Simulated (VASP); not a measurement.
Computed with PBE GGA with D3 dispersion (zero damping), VASP's PBE PAW potentials (set 64) (plane waves; VASP).

A VASP calculation is set up with these files.

File POSCAR:
```
HgS
1
    0.0000000000     2.9558074761     2.9558074761
    2.9558074761     0.0000000000     2.9558074761
    2.9558074761     2.9558074761     0.0000000000
Hg S
1 1
Direct
  0.0000000000   0.0000000000   0.0000000000
  0.2500000000   0.2500000000   0.2500000000
```

**KPOINTS**
```
Automatic mesh
0
G
12 12 12
```

INCAR:
```
# general
SYSTEM  = HgS
PREC    = Accurate
ENCUT   = 520   # plane-wave cut-off (eV)
LREAL   = F   # projection in real space or not
LASPH   = T

# electronic loop
EDIFF   = 1E-7   # SCF stop (eV)
NELM    = 100
ALGO    = Normal   # blocked Davidson
LMAXMIX = 6

# smearing
ISMEAR  = -5   # tetrahedra, Bloechl

# functional
GGA     = PE   # PBE
IVDW    = 11   # D3, zero damping

# ions
ISIF    = 2

# output
LWAVE   = F
LCHARG  = T
LORBIT  = 11
NEDOS   = 601   # DOS grid
```

POTCAR, in this order: Hg S (PBE.64 set). Program: vasp_std.

The resulting files:

File OSZICAR:
```
       N       E                     dE             d eps       ncg     rms          rms(c)
DAV:   1     0.116904449445E+03    0.11690E+03   -0.88889E+03  1904   0.125E+03
DAV:   2     0.235939605989E+00   -0.11667E+03   -0.11064E+03  2082   0.288E+02
DAV:   3    -0.494383613193E+01   -0.51798E+01   -0.51580E+01  2267   0.624E+01
DAV:   4    -0.498613217382E+01   -0.42296E-01   -0.42288E-01  2077   0.587E+00
DAV:   5    -0.498676249752E+01   -0.63032E-03   -0.63030E-03  2267   0.714E-01    0.103E+01
DAV:   6    -0.454580880677E+01    0.44095E+00   -0.93158E-01  2778   0.150E+01    0.782E+00
DAV:   7    -0.453930912317E+01    0.64997E-02   -0.18751E-01  1937   0.358E+00    0.360E+00
DAV:   8    -0.453742584518E+01    0.18833E-02   -0.21614E-02  2097   0.219E+00    0.299E-01
DAV:   9    -0.453703708214E+01    0.38876E-03   -0.34504E-03  2157   0.101E+00    0.106E-01
DAV:  10    -0.453704813783E+01   -0.11056E-04   -0.30017E-04  2032   0.238E-01    0.703E-02
DAV:  11    -0.453705230611E+01   -0.41683E-05   -0.26440E-05  2137   0.428E-02    0.765E-02
DAV:  12    -0.453705450986E+01   -0.22037E-05   -0.13392E-06  2157   0.880E-03    0.844E-02
DAV:  13    -0.453712696624E+01   -0.72456E-04   -0.19402E-04  1892   0.855E-02    0.264E-01
DAV:  14    -0.453709071024E+01    0.36256E-04   -0.25946E-05  1972   0.470E-02    0.155E-01
DAV:  15    -0.453707504477E+01    0.15665E-04   -0.27889E-05  1887   0.326E-02    0.444E-02
DAV:  16    -0.453707309896E+01    0.19458E-05   -0.42291E-06  2132   0.137E-02    0.437E-03
DAV:  17    -0.453707299980E+01    0.99153E-07   -0.39004E-07  1922   0.503E-03
   1 F= -.51187443E+01 E0= -.51187443E+01  d E =0.000000E+00
```

File OUTCAR:
```
------------------------ aborting loop because EDIFF is reached ----------------------------------------
 Edisp (eV)   -0.58167
  FORCE on cell =-STRESS in cart. coord.  units (eV):
  Direction    XX          YY          ZZ          XY          YZ          ZX
  --------------------------------------------------------------------------------------
  Total      -0.01497    -0.01497    -0.01497     0.00000     0.00000    -0.00000
  in kB      -0.46439    -0.46439    -0.46439     0.00000     0.00000    -0.00000
  external pressure =       -0.46 kB  Pullay stress =        0.00 kB
  volume of cell :       51.65
      direct lattice vectors                 reciprocal lattice vectors
     0.000000000  2.955807476  2.955807476    -0.169158514  0.169158514  0.169158514
     2.955807476  0.000000000  2.955807476     0.169158514 -0.169158514  0.169158514
     2.955807476  2.955807476  0.000000000     0.169158514  0.169158514 -0.169158514
  FREE ENERGIE OF THE ION-ELECTRON SYSTEM (eV)
  ---------------------------------------------------
  free  energy   TOTEN  =        -5.1187443325 eV

  energy  without entropy=       -5.1187443325  energy(sigma->0) =       -5.11874433

 total charge

# of ion       s       p       d       tot
------------------------------------------
    1        0.674   0.402   9.404  10.480
    2        1.343   2.314   0.000   3.657
--------------------------------------------------
tot          2.018   2.716   9.404  14.137
```
(Selected blocks of OUTCAR.)

For a metal the tetrahedron method with Blöchl corrections gives inexact stress and forces.

The compound is HgS in the zinc blende structure, metacinnabar; cinnabar is the stable form. It was relaxed first.
